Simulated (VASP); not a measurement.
# MgH8Cl2O4 in VASP: further runs

MgH8Cl2O4 is run at these levels: PBE+D3(BJ); tasks: single point, molecular dynamics.

Everything below comes from runs of VASP 6.6.1. Logs are shortened: lines on timing, memory, paths and dates and some standing lists are left out, and cuts for length are marked.

## 1. The cell of the first run

The cell holds an amorphous packing of atoms, 15 atoms: a = 5.708 Å, b = 5.708 Å, c = 5.708 Å, α = 90.00°, β = 90.00°, γ = 90.00°.

## 2. Single point, PBE+D3(BJ)

Input file INCAR:

```
SYSTEM = MgH8Cl2O4
ALGO = Normal
EDIFF = 1E-6
ENCUT = 520
GGA = PE
GGA_COMPAT = .FALSE.
ISIF = 2
ISMEAR = -1
IVDW = 12
LASPH = .TRUE.
LCHARG = .FALSE.
LREAL = .FALSE.
LWAVE = .FALSE.
NBANDS = 37
NELM = 120
PREC = Accurate
SIGMA = 0.05
```

Input file KPOINTS:

```
k-points
0
G
  1 1 1
  0 0 0
```

Input file POSCAR:

```
MgH8Cl2O4
1.0
    5.7082670000      0.0000000000      0.0000000000
    0.0000000000      5.7082670000      0.0000000000
    0.0000000000      0.0000000000      5.7082670000
O H Mg Cl
4 8 1 2
Direct
    0.6749333905      0.8071977012      0.4456694125
    0.4307787285      0.5205783121      0.8495397990
    0.2505138600      0.4111405441      0.3980542606
    0.6983555605      0.3888745919      0.1957686983
    0.8297965039      0.8049903762      0.3549588693
    0.6890357441      0.9044776637      0.5889353108
    0.4935298226      0.4346678248      0.9818216282
    0.3171014951      0.6524572169      0.8858905864
    0.1410936104      0.5382719484      0.3282607488
    0.1335957130      0.3674845623      0.5294426487
    0.7849142305      0.5192293913      0.1332453440
    0.7772586671      0.2453459167      0.1530937498
    0.5752008447      0.4783938803      0.5218046037
    0.0052380171      0.7583037023      0.0653613435
    0.8532712293      0.2388991265      0.6892459655
```

Potentials or basis: VASP PAW PBE potentials, release 64 (O, H, Mg, Cl).

The run is started by

```bash
cat potpaw_PBE.64/O/POTCAR potpaw_PBE.64/H/POTCAR potpaw_PBE.64/Mg/POTCAR potpaw_PBE.64/Cl/POTCAR > POTCAR
mpirun -np 1 vasp_gam > vasp.out
```

OUTCAR:

```text
SYSTEM = MgH8Cl2O4
   EDIFF = 1E-6
   ENCUT = 520
   GGA = PE
   ISIF = 2
   ISMEAR = -1
   IVDW = 12
   LASPH = .TRUE.
   LREAL = .FALSE.
   NELM = 120
   PREC = Accurate
 IVDW          = 12

 ion  position               nearest neighbor table
   1  0.675  0.807  0.446-   6 0.99   5 1.02  13 2.01
   2  0.431  0.521  0.850-   7 0.97   8 1.02  13 2.06
   3  0.251  0.411  0.398-  10 1.03   9 1.04  13 2.02
   4  0.698  0.389  0.196-  11 0.96  12 0.97  13 2.05
   5  0.830  0.805  0.355-   1 1.02
   6  0.689  0.904  0.589-   1 0.99
   7  0.494  0.435  0.982-   2 0.97
   8  0.317  0.652  0.886-   2 1.02
   9  0.141  0.538  0.328-   3 1.04
  10  0.134  0.367  0.529-   3 1.03
  11  0.785  0.519  0.133-   4 0.96
  12  0.777  0.245  0.153-   4 0.97
  13  0.575  0.478  0.522-   1 2.01   3 2.02   4 2.05   2 2.06  15 2.30
  14  0.005  0.758  0.065-
  15  0.853  0.239  0.689-  13 2.30

  LATTYP: Found a simple cubic cell.
 ALAT       =     5.7082670000

  Lattice vectors:

 A1 = (   5.7082670000,   0.0000000000,   0.0000000000)
 A2 = (   0.0000000000,   5.7082670000,   0.0000000000)
 A3 = (   0.0000000000,   0.0000000000,   5.7082670000)

Analysis of symmetry for initial positions (statically):
=====================================================================
 Subroutine PRICEL returns:
 Original cell was already a primitive cell.

 Routine SETGRP: Setting up the symmetry group for a
 simple cubic supercell.

 Subroutine GETGRP returns: Found  1 space group operations
 (whereof  1 operations were pure point group operations)
 out of a pool of 48 trial point group operations.

The static configuration has the point symmetry C_1 .

Analysis of symmetry for dynamics (positions and initial velocities):
=====================================================================
 Subroutine PRICEL returns:
 Original cell was already a primitive cell.

 Routine SETGRP: Setting up the symmetry group for a
 simple cubic supercell.

 Subroutine GETGRP returns: Found  1 space group operations
 (whereof  1 operations were pure point group operations)
 out of a pool of 48 trial point group operations.

The dynamic configuration has the point symmetry C_1 .

 Subroutine INISYM returns: Found  1 space group operations
 (whereof  1 operations are pure point group operations),
 and found     1 'primitive' translations

----------------------------------------------------------------------------------------

                                     Primitive cell

  volume of cell :     186.0000

  direct lattice vectors                    reciprocal lattice vectors
     5.708267000  0.000000000  0.000000000     0.175184517  0.000000000  0.000000000
     0.000000000  5.708267000  0.000000000     0.000000000  0.175184517  0.000000000
     0.000000000  0.000000000  5.708267000     0.000000000  0.000000000  0.175184517

  length of vectors
     5.708267000  5.708267000  5.708267000     0.175184517  0.175184517  0.175184517

  position of ions in fractional coordinates (direct lattice)
     0.674933391  0.807197701  0.445669413
     0.430778729  0.520578312  0.849539799
     0.250513860  0.411140544  0.398054261
     0.698355560  0.388874592  0.195768698
     0.829796504  0.804990376  0.354958869
     0.689035744  0.904477664  0.588935311
     0.493529823  0.434667825  0.981821628
     0.317101495  0.652457217  0.885890586
     0.141093610  0.538271948  0.328260749
     0.133595713  0.367484562  0.529442649
     0.784914231  0.519229391  0.133245344
     0.777258667  0.245345917  0.153093750
     0.575200845  0.478393880  0.521804604
     0.005238017  0.758303702  0.065361344
     0.853271229  0.238899127  0.689245965

  ion indices of the primitive-cell ions
   primitive index   ion index
                 1           1
                 2           2
                 3           3
                 4           4
                 5           5
                 6           6
                 7           7
                 8           8
                 9           9
                10          10
                11          11
                12          12
                13          13
                14          14
                15          15

----------------------------------------------------------------------------------------

 KPOINTS: k-points

Automatic generation of k-mesh.
 Grid dimensions read from file:
 generate k-points for:    1    1    1

 Generating k-lattice:

  Cartesian coordinates                     Fractional coordinates (reciprocal lattice)
     0.175184517  0.000000000  0.000000000     1.000000000  0.000000000  0.000000000
     0.000000000  0.175184517  0.000000000     0.000000000  1.000000000  0.000000000
     0.000000000  0.000000000  0.175184517     0.000000000  0.000000000  1.000000000

  Length of vectors
     0.175184517  0.175184517  0.175184517

  Shift w.r.t. Gamma in fractional coordinates (k-lattice)
     0.000000000  0.000000000  0.000000000

 Subroutine IBZKPT returns following result:
 ===========================================

 Found      1 irreducible k-points:

 Following reciprocal coordinates:
            Coordinates               Weight
  0.000000  0.000000  0.000000      1.000000
   k-points           NKPTS =      1   k-points in BZ     NKDIM =      1   number of bands    NBANDS=     37
   number of dos      NEDOS =    301   number of ions     NIONS =     15
   total plane-waves  NPLWV =  74088
   dimension x,y,z NGX =    42 NGY =   42 NGZ =   42
   dimension x,y,z NGXF=    84 NGYF=   84 NGZF=   84
   ions per type =               4   8   1   2
   NGX,Y,Z   is equivalent  to a cutoff of  12.23, 12.23, 12.23 a.u.
   NGXF,Y,Z  is equivalent  to a cutoff of  24.46, 24.46, 24.46 a.u.
 SYSTEM =  MgH8Cl2O4
   PREC   = accura    normal or accurate (medium, high low for compatibility)
   ISTART =      0    job   : 0-new  1-cont  2-samecut
   ICHARG =      2    charge: 1-file 2-atom 10-const
   ISPIN  =      1    spin polarized calculation?
   LNONCOLLINEAR =      F non collinear calculations
   LSORBIT =      F    spin-orbit coupling
   LASPH  =      T    aspherical Exc in radial PAW
   ENCUT  =  520.0 eV  38.22 Ry    6.18 a.u.  10.61 10.61 10.61*2*pi/ulx,y,z
   NELM   =    120;   NELMIN=  2; NELMDL= -5     # of ELM steps
   EDIFF  = 0.1E-05   stopping-criterion for ELM
   LREAL  =      F    real-space projection
   EDIFFG = 0.1E-04   stopping-criterion for IOM
   NSW    =      0    number of steps for IOM
   IBRION =     -1    ionic relax: 0-MD 1-quasi-New 2-CG
   NFREE  =      0    steps in history (QN), initial steepest desc. (CG)
   ISIF   =      2    stress and relaxation
   ISYM   =      2    0-nonsym 1-usesym 2-fastsym
   POTIM  = 0.5000    time-step for ionic-motion
   TEBEG  =    0.0;   TEEND  =   0.0 temperature during run
   PSTRESS=    0.0 pullay stress
   NELECT =      48.0000    total number of electrons
   NUPDOWN=      -1.0000    fix difference up-down
   EMIN   =  10.00;   EMAX   =-10.00  energy-range for DOS
   EFERMI =   0.00;   METHOD = LEGACY
   ISMEAR =    -1;   SIGMA  =   0.05  broadening in eV -4-tet -1-fermi 0-gaus
   EFERMI_NEDOS =   21; number of points for ismear=-14 and -15
   IALGO  =     38    algorithm
   IMIX   =      4    mixing-type and parameters
     AMIX     =   0.40;   BMIX     =  1.00
     AMIX_MAG =   1.60;   BMIX_MAG =  1.00
  volume/ion in A,a.u.               =      12.40        83.68
  Fermi-wavevector in a.u.,A,eV,Ry     =   1.042280  1.969623 14.780649  1.086347
  Thomas-Fermi vector in A             =   2.176938
   LORBIT       =      0    0 simple, 1 ext, 2 COOP (PROOUT), +10 PAW based schemes
   GGA     = PE    functional components
   LHFCALC =     F    Hartree Fock is set to
   AEXX    =    0.0000 exact exchange contribution
   IVDW    =    12    specifies the selected vdW correction
   LEPSILON=     F    determine dielectric tensor
   LRPA    =     F    only Hartree local field effects (RPA)
 non-spin polarized calculation
  energy-cutoff  :      520.00
  volume of cell :      186.00
 maximum number of plane-waves:      2473
 NGX is ok and might be reduce to    42
   NGX = 21   NGY = 21   NGZ = 21

 number of electron      48.0000012 magnetization

 Free energy of the ion-electron system (eV)
  ---------------------------------------------------
  ext. energy  EPLUGINS =         0.00000000
  ---------------------------------------------------
  free energy    TOTEN  =       -69.00409832 eV

  energy without entropy =      -69.00409832  energy(sigma->0) =      -69.00409832

 E-fermi :  -0.7182     XC(G=0):  -7.3353

 val. band max:       -2.0290654797   @ k =   0.0000   0.0000   0.0000
 cond. band min:       2.7548414697   @ k =   0.0000   0.0000   0.0000
 fundamental gap:      4.7839069494
 Fermi energy:        -0.7181730108

 k-point     1 :       0.0000    0.0000    0.0000
  band No.  band energies     occupation
      1     -22.0336      2.00000
      2     -21.1666      2.00000
      3     -20.8043      2.00000
      4     -20.6108      2.00000
      5     -14.5571      2.00000
      6     -14.4726      2.00000
      7     -10.0271      2.00000
      8      -9.2935      2.00000
      9      -9.1724      2.00000
     10      -7.8454      2.00000
     11      -7.1651      2.00000
     12      -6.2369      2.00000
     13      -6.1535      2.00000
     14      -5.8265      2.00000
     15      -4.3516      2.00000
     16      -3.9801      2.00000
     17      -3.5474      2.00000
     18      -3.2257      2.00000
     19      -3.0491      2.00000
     20      -2.6807      2.00000
     21      -2.6140      2.00000
     22      -2.4136      2.00000
     23      -2.0797      2.00000
     24      -2.0291      2.00000
     25       2.7548      0.00000
     26       5.4722      0.00000
     27       6.0115      0.00000
     28       6.4656      0.00000
     29       6.9508      0.00000
     30       7.6845      0.00000
     31       7.8318      0.00000
     32       7.8679      0.00000
     33       8.3533      0.00000
     34       8.6420      0.00000
     35       9.0073      0.00000
     36       9.0828      0.00000
 [bands above 36 left out]

------------------------ aborting loop because EDIFF is reached ----------------------------------------

 Edisp (eV)   -1.00920

 E8    (eV) :    -0.2866

  FORCE on cell =-STRESS in cart. coord.  units (eV):
  Direction    XX          YY          ZZ          XY          YZ          ZX
  --------------------------------------------------------------------------------------
  -------------------------------------------------------------------------------------
  Total       1.40613     2.43607     2.68649     1.96902    -0.95353     0.34997
  in kB      12.11217    20.98398    23.14103    16.96087    -8.21360     3.01460
  external pressure =       18.75 kB  Pullay stress =        0.00 kB

 VOLUME and BASIS-vectors are now :
 -----------------------------------------------------------------------------
  energy-cutoff  :      520.00
  volume of cell :      186.00
      direct lattice vectors                 reciprocal lattice vectors
     5.708267000  0.000000000  0.000000000     0.175184517  0.000000000  0.000000000
     0.000000000  5.708267000  0.000000000     0.000000000  0.175184517  0.000000000
     0.000000000  0.000000000  5.708267000     0.000000000  0.000000000  0.175184517

 POSITION                                       TOTAL-FORCE (eV/Angst)
 -----------------------------------------------------------------------------------
      3.85270      4.60770      2.54400         0.126811     -0.468771      0.355370
      2.45900      2.97160      4.84940        -0.799595      1.453831     -1.799715
      1.43000      2.34690      2.27220        -2.312723      1.095045      0.777171
      3.98640      2.21980      1.11750        -1.762832     -1.176928      0.988469
      4.73670      4.59510      2.02620        -0.700878      0.509226      0.299951
      3.93320      5.16300      3.36180         0.499997      0.209751     -0.531509
      2.81720      2.48120      5.60450         0.015557      0.148917      0.913667
      1.81010      3.72440      5.05690         0.559872     -1.386788      0.543824
      0.80540      3.07260      1.87380         1.495473     -0.734940     -0.380029
      0.76260      2.09770      3.02220         0.946232     -0.425740     -0.619454
      4.48050      2.96390      0.76060         1.356091      1.127728     -1.004958
      4.43680      1.40050      0.87390         0.381035     -0.395990     -0.199300
      3.28340      2.73080      2.97860        -0.612792     -0.004680      0.133970
      0.02990      4.32860      0.37310         0.357170      0.563680     -0.027548
      4.87070      1.36370      3.93440         0.450583     -0.514340      0.550091
 -----------------------------------------------------------------------------------
    total drift:                               -0.000002     -0.001695      0.001298

  FREE ENERGIE OF THE ION-ELECTRON SYSTEM (eV)
  ---------------------------------------------------
  free  energy   TOTEN  =       -70.0132988014 eV

  energy  without entropy=      -70.0132988014  energy(sigma->0) =      -70.01329880
```

Wall time 35 s (1 thread of Intel Xeon 8259CL, shared host); peak memory 0.25 GiB.

Results:

```
Free energy                : -70.0133 eV
Pressure                   : 1.9 GPa
Largest force              : 2.674 eV/Å
Band gap on the k mesh     : 4.78 eV
Dispersion energy per atom : -0.067 eV
```

Forces on the atoms (eV/Å):
```
O    0.127 -0.469  0.355
O   -0.800  1.454 -1.800
O   -2.313  1.095  0.777
O   -1.763 -1.177  0.988
H   -0.701  0.509  0.300
H    0.500  0.210 -0.532
H    0.016  0.149  0.914
H    0.560 -1.387  0.544
H    1.495 -0.735 -0.380
H    0.946 -0.426 -0.619
H    1.356  1.128 -1.005
H    0.381 -0.396 -0.199
Mg  -0.613 -0.005  0.134
Cl   0.357  0.564 -0.028
Cl   0.451 -0.514  0.550
```

Stress tensor (GPa, compression positive):
```
 1.21  1.70  0.30
 1.70  2.10 -0.82
 0.30 -0.82  2.31
```

Levels at points of the mesh, in eV from the valence-band top:
| k point | band 20 | band 21 | band 22 | band 23 | band 24 | band 25 | band 26 | band 27 | band 28 | band 29 |
| --- | --- | --- | --- | --- | --- | --- | --- | --- | --- | --- |
| (0.00, 0.00, 0.00) | -0.65 | -0.58 | -0.38 | -0.05 | 0.00 | 4.78 | 7.50 | 8.04 | 8.49 | 8.98 |

Caveat: the k points lie up to 1.10 Å⁻¹ apart.

(Part 1 of 2 ends here.)
